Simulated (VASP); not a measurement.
A cell of Tm (hcp) near equilibrium:

```yaml
crystal:
  lattice:
    - [1.77946, -3.08211, 0.00000]
    - [1.77946, 3.08211, 0.00000]
    - [0.00000, 0.00000, 5.52231]
  atoms:
    - { symbol: Tm, position: [0.33333, 0.66667, 0.25000] }
    - { symbol: Tm, position: [0.66667, 0.33333, 0.75000] }
```

These are PBE GGA, VASP's PBE PAW potentials (set 64) (plane waves; VASP) values and carry that method's errors.

The 4f electrons are frozen in the core of the lanthanide potential, so the 4f levels and their magnetism are missing.

| run | ΔE (meV/atom) | σxx | σyy | σzz | largest shear component, with its sign (GPa) | largest force (eV/Å) |
|---|---|---|---|---|---|---|
| as it is | 0.0 | 0.11 | 0.11 | 0.00 | 0.00 | 0.000 |
| after one change | 6.3 | 0.13 | 0.13 | 0.18 | 0.00 | 0.332 |
Stress is in GPa, positive when the cell is compressed.

Problem. Which change was made?
A. atom 1 (Tm) moved by -0.075 Å along z
B. biaxial strain of +3.0 % in the xz plane
C. atom 1 (Tm) moved by 0.200 Å along x
D. uniaxial strain of -1.5 % along y with the ions relaxed

Solution. A, atom 1 (Tm) moved by -0.075 Å along z

The crystal is elemental Tm, a metal, in the hcp structure.
